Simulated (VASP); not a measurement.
# CdCu2GeSe4 (P1) in VASP: single point with PBE

Aim: the single point of CdCu2GeSe4 with PBE.

Everything below comes from runs of VASP 6.6.1. Logs are shortened: lines on timing, memory, paths and dates and some standing lists are left out, and cuts for length are marked.

## Step 1: The cell of the first run

The typed cell holds 8 atoms: a = 5.637 Å, b = 6.030 Å, c = 6.925 Å, α = 65.08°, β = 65.10°, γ = 89.01°.

## Step 2: Single point, PBE

POSCAR

```
CdCu2GeSe4
1.0
    0.0504320000      5.6370340000     -0.0232930000
    6.0290890000      0.0504320000      0.0772380000
    2.9654990000      2.8661280000     -5.5628010000
Ge Cu Se Cd
1 2 4 1
Direct
    0.5002270000      0.5009600000      0.0026550000
    0.2466830000      0.7463060000      0.5030660000
    0.7421630000      0.2486060000      0.4999930000
    0.4085740000      0.4005730000      0.7291590000
    0.6006270000      0.1468290000      0.2567240000
    0.8641560000      0.8636350000      0.7292940000
    0.1324730000      0.5897960000      0.2720300000
    0.0009360000      0.0020210000      0.0020330000
```

INCAR.step1

```
SYSTEM = CdCu2GeSe4
PREC = Accurate ; ENCUT = 520
EDIFF = 1E-6 ; ISMEAR = -1
SIGMA = 0.1 ; LREAL = .FALSE.
LASPH = .TRUE. ; NELM = 100
ALGO = Normal ; ISIF = 2
LWAVE = .FALSE. ; LCHARG = .TRUE.
LMAXMIX = 4 ; GGA = PE
NBANDS = 46
```

KPOINTS.step1

```
Automatic mesh
0
Gamma
  4 4 3
  0.5 0.5 0.5
```

INCAR.step2

```
SYSTEM = CdCu2GeSe4
PREC = Accurate ; ENCUT = 520
EDIFF = 1E-6 ; ISMEAR = -5
SIGMA = 0.1 ; LREAL = .FALSE.
LASPH = .TRUE. ; NELM = 100
ALGO = Normal ; ISIF = 2
LWAVE = .FALSE. ; LCHARG = .FALSE.
LMAXMIX = 4 ; GGA = PE
LORBIT = 10 ; NBANDS = 46
NEDOS = 1001 ; ICHARG = 11
```

KPOINTS.step2

```
Automatic mesh
0
G
  6 6 5
  0 0 0
```

Potentials or basis: VASP PAW PBE potentials, release 64 (Ge_d, Cu, Se, Cd).

Launch:

```console
cat potpaw_PBE.64/Ge_d/POTCAR potpaw_PBE.64/Cu/POTCAR potpaw_PBE.64/Se/POTCAR potpaw_PBE.64/Cd/POTCAR > POTCAR
cp INCAR.step1 INCAR
cp KPOINTS.step1 KPOINTS
mpirun -np 1 vasp_std > vasp.out
cp INCAR.step2 INCAR
cp KPOINTS.step2 KPOINTS
mpirun -np 1 vasp_std > vasp.out
```

OUTCAR:

```text
SYSTEM = CdCu2GeSe4
   PREC = Accurate
   ENCUT = 520
   EDIFF = 1E-6
   ISMEAR = -5
   LREAL = .FALSE.
   LASPH = .TRUE.
   NELM = 100
   ISIF = 2
   GGA = PE
   LORBIT = 10
   ICHARG = 11

 ion  position               nearest neighbor table
   1  0.500  0.501  0.003-   5 2.37   7 2.37   6 2.44   4 2.45
   2  0.247  0.746  0.503-   6 2.38   4 2.45   7 2.45   5 2.56
   3  0.742  0.249  0.500-   4 2.36   5 2.42   7 2.46   6 2.48
   4  0.409  0.401  0.729-   3 2.36   2 2.45   1 2.45   8 2.71
   5  0.601  0.147  0.257-   1 2.37   3 2.42   2 2.56   8 2.62
   6  0.864  0.864  0.729-   2 2.38   1 2.44   3 2.48   8 2.73
   7  0.132  0.590  0.272-   1 2.37   2 2.45   3 2.46   8 2.72
   8  0.001  0.002  0.002-   5 2.62   4 2.71   7 2.72   6 2.73

  LATTYP: Found a triclinic cell.
 ALAT       =     7.0146216402
 B/A-ratio  =     0.8596036876
 C/A-ratio  =     0.8036510027
 COS(alpha) =     0.0172555345
 COS(beta)  =     0.4028515741
 COS(gamma) =     0.4575017666

  Lattice vectors:

 A1 = (   3.1140220000,   2.8213380000,   5.6167460000)
 A2 = (   6.0290890000,   0.0504320000,   0.0772380000)
 A3 = (   0.0504320000,   5.6370340000,  -0.0232930000)

Analysis of symmetry for initial positions (statically):
=====================================================================
 Subroutine PRICEL returns:
 Original cell was already a primitive cell.

 Routine SETGRP: Setting up the symmetry group for a
 triclinic supercell.

 Subroutine GETGRP returns: Found  1 space group operations
 (whereof  1 operations were pure point group operations)
 out of a pool of  2 trial point group operations.

The static configuration has the point symmetry C_1 .

Analysis of symmetry for dynamics (positions and initial velocities):
=====================================================================
 Subroutine PRICEL returns:
 Original cell was already a primitive cell.

 Routine SETGRP: Setting up the symmetry group for a
 triclinic supercell.

 Subroutine GETGRP returns: Found  1 space group operations
 (whereof  1 operations were pure point group operations)
 out of a pool of  2 trial point group operations.

The dynamic configuration has the point symmetry C_1 .

 Subroutine INISYM returns: Found  1 space group operations
 (whereof  1 operations are pure point group operations),
 and found     1 'primitive' translations

----------------------------------------------------------------------------------------

[... 125 lines left out ...]
     AMIX     =   0.40;   BMIX     =  1.00
     AMIX_MAG =   1.60;   BMIX_MAG =  1.00
  volume/ion in A,a.u.               =      23.74       160.21
  Fermi-wavevector in a.u.,A,eV,Ry     =   1.184836  2.239015 19.100345  1.403836
  Thomas-Fermi vector in A             =   2.321042
   LORBIT       =     10    0 simple, 1 ext, 2 COOP (PROOUT), +10 PAW based schemes
   GGA     = PE    functional components
   LHFCALC =     F    Hartree Fock is set to
   AEXX    =    0.0000 exact exchange contribution
   IVDW    =     0    specifies the selected vdW correction
   LEPSILON=     F    determine dielectric tensor
   LRPA    =     F    only Hartree local field effects (RPA)
 non-spin polarized calculation
 Fermi weights with tetrahedron method with Bloechl corrections
  energy-cutoff  :      520.00
  volume of cell :      189.93
 maximum number of plane-waves:      5137
 NGX is ok and might be reduce to    42

 number of electron      72.0000001 magnetization

 Free energy of the ion-electron system (eV)
  ---------------------------------------------------
  ext. energy  EPLUGINS =         0.00000000
  ---------------------------------------------------
  free energy    TOTEN  =       -29.34119406 eV

  energy without entropy =      -29.34119406  energy(sigma->0) =      -29.34119406

 E-fermi :   3.1640     XC(G=0):  -9.3485

 val. band max:        3.1556572440   @ k =   0.0000   0.0000   0.0000
 cond. band min:       3.2602163193   @ k =   0.0000   0.0000   0.0000
 fundamental gap:      0.1045590752
 Fermi energy:         3.1639696148

 k-point     1 :       0.0000    0.0000    0.0000
  band No.  band energies     occupation
      1     -22.2733      2.00000
      2     -22.2634      2.00000
      3     -22.2597      2.00000
      4     -22.2405      2.00000
      5     -22.2304      2.00000
      6     -11.2489      2.00000
[... 1165 lines left out ...]
     45       8.7985      0.00000
     46       9.0533      0.00000

 [... further k-points ...]

------------------------ aborting loop because EDIFF is reached ----------------------------------------

  FORCE on cell =-STRESS in cart. coord.  units (eV):
  Direction    XX          YY          ZZ          XY          YZ          ZX
  --------------------------------------------------------------------------------------
  -------------------------------------------------------------------------------------
  Total        0.0811059      2.3195636      1.6075035     -1.8955494      0.8266553     -1.4175707
  in kB        0.6841963     19.5674543     13.5606336    -15.9905406      6.9735273    -11.9583913
  external PRESSURE =      11.2707614 kB  Pullay stress =       0.0000000 kB

 VOLUME and BASIS-vectors are now :
 -----------------------------------------------------------------------------
  energy-cutoff  :      520.00
  volume of cell :      189.93
      direct lattice vectors                 reciprocal lattice vectors
     0.050432000  5.637034000 -0.023293000    -0.002642710  0.177794603  0.090196492
     6.029089000  0.050432000  0.077238000     0.164754026 -0.001113427  0.087255804
     2.965499000  2.866128000 -5.562801000     0.002298631 -0.000759935 -0.178931708

 POSITION                                       TOTAL-FORCE (eV/Angst)
 -----------------------------------------------------------------------------------
      3.05343      2.85267      0.01227        -0.020054     -0.066008      0.712049
      6.00383      2.87005     -2.74656        -0.063027      0.170859      0.126080
      3.01903      5.62918     -2.77945        -0.173020      0.234355      0.076946
      4.59802      4.41321     -4.03474         0.308233     -0.287769     -0.069390
      1.67685      4.12896     -1.43075        -0.367867      0.080278     -0.804951
      7.41323      7.00508     -4.01034         0.230662      0.008847      0.004634
      4.36932      1.55617     -1.47078         0.343738     -0.311200     -0.272887
      0.01826      0.01121     -0.01117        -0.258665      0.170638      0.227519
 -----------------------------------------------------------------------------------
    total drift:                               -0.002655     -0.000222      0.001373

  FREE ENERGIE OF THE ION-ELECTRON SYSTEM (eV)
  ---------------------------------------------------
  free  energy   TOTEN  =       -29.3411940601 eV

  energy  without entropy=      -29.3411940601  energy(sigma->0) =      -29.34119406

 total charge

# of ion       s       p       d       tot
------------------------------------------
    1        1.134   1.083  10.090  12.307
    2        0.357   0.304   9.271   9.931
    3        0.367   0.326   9.266   9.958
    4        1.452   2.347   0.046   3.846
    5        1.453   2.363   0.045   3.861
    6        1.453   2.343   0.044   3.840
    7        1.456   2.348   0.046   3.850
    8        0.450   0.277   9.551  10.278
--------------------------------------------------
tot          8.122  11.390  38.358  57.870
```

OUTCAR.step1:

```text
SYSTEM = CdCu2GeSe4
   PREC = Accurate
   ENCUT = 520
   EDIFF = 1E-6
   ISMEAR = -1
   LREAL = .FALSE.
   LASPH = .TRUE.
[... 1422 lines left out ...]
      7.41323      7.00508     -4.01034         0.239462      0.014913      0.016789
      4.36932      1.55617     -1.47078         0.348773     -0.305890     -0.273607
      0.01826      0.01121     -0.01117        -0.258375      0.171008      0.224313
 -----------------------------------------------------------------------------------
    total drift:                               -0.000872      0.001264     -0.000450

  FREE ENERGIE OF THE ION-ELECTRON SYSTEM (eV)
  ---------------------------------------------------
  free  energy   TOTEN  =       -29.3481279161 eV

  energy  without entropy=      -29.3409019108  energy(sigma->0) =      -29.34451491
```

OSZICAR.step1:

```text
N       E                     dE             d eps       ncg     rms          rms(c)
DAV:   1     0.720839073968E+03    0.72084E+03   -0.31699E+04  2720   0.224E+03
DAV:   2     0.893049742048E+02   -0.63153E+03   -0.60568E+03  2214   0.662E+02
DAV:   3    -0.225691256417E+02   -0.11187E+03   -0.10904E+03  2720   0.194E+02
DAV:   4    -0.308307003108E+02   -0.82616E+01   -0.81726E+01  2856   0.556E+01
DAV:   5    -0.311206638728E+02   -0.28996E+00   -0.28966E+00  2898   0.110E+01    0.127E+01
DAV:   6    -0.312400277188E+02   -0.11936E+00   -0.29041E+01  3148   0.818E+01    0.972E+00
DAV:   7    -0.292950095831E+02    0.19450E+01   -0.75865E+00  2904   0.664E+01    0.507E+00
DAV:   8    -0.294622983585E+02   -0.16729E+00   -0.31879E+00  3512   0.217E+01    0.346E+00
DAV:   9    -0.293630489682E+02    0.99249E-01   -0.12983E+00  3062   0.196E+01    0.991E-01
DAV:  10    -0.293465249404E+02    0.16524E-01   -0.12259E-01  3072   0.720E+00    0.177E-01
DAV:  11    -0.293480778993E+02   -0.15530E-02   -0.12268E-02  3418   0.126E+00    0.137E-01
DAV:  12    -0.293480692715E+02    0.86279E-05   -0.11485E-03  3444   0.895E-01    0.576E-02
DAV:  13    -0.293481282320E+02   -0.58961E-04   -0.65151E-04  3368   0.405E-01    0.412E-02
DAV:  14    -0.293481240632E+02    0.41689E-05   -0.12869E-04  3456   0.190E-01    0.165E-02
DAV:  15    -0.293481271601E+02   -0.30969E-05   -0.39909E-05  3408   0.796E-02    0.556E-03
DAV:  16    -0.293481279161E+02   -0.75599E-06   -0.36980E-06  2206   0.258E-02
   1 F= -.29348128E+02 E0= -.29344515E+02  d E =-.722601E-02
```

Run time: 14 min. Hardware: 1 thread of Intel Xeon Platinum 8488C (Sapphire Rapids), shared host; peak memory 0.86 GiB.

What came out:

- Valence electrons inside the program's atomic spheres: Ge 12.31; Cu 9.93, 9.96; Se 3.85, 3.86, 3.84 (each value once); Cd 10.28

Levels at points of the mesh, in eV from the valence-band top:
| k point | band 32 | band 33 | band 34 | band 35 | band 36 | band 37 | band 38 | band 39 | band 40 | band 41 |
| --- | --- | --- | --- | --- | --- | --- | --- | --- | --- | --- |
| (0.00, 0.00, 0.00) | -1.58 | -1.51 | -0.21 | -0.13 | 0.00 | 0.10 | 1.88 | 2.74 | 3.02 | 3.32 |
| (0.50, 0.00, 0.00) | -1.31 | -1.26 | -0.88 | -0.76 | -0.62 | 1.49 | 2.75 | 3.22 | 3.27 | 4.10 |
| (0.00, 0.50, 0.00) | -1.29 | -1.13 | -1.06 | -0.76 | -0.73 | 1.47 | 2.70 | 2.90 | 3.38 | 4.10 |
| (0.50, 0.50, 0.00) | -1.28 | -1.13 | -0.58 | -0.28 | -0.22 | 0.42 | 1.80 | 2.18 | 3.96 | 4.29 |
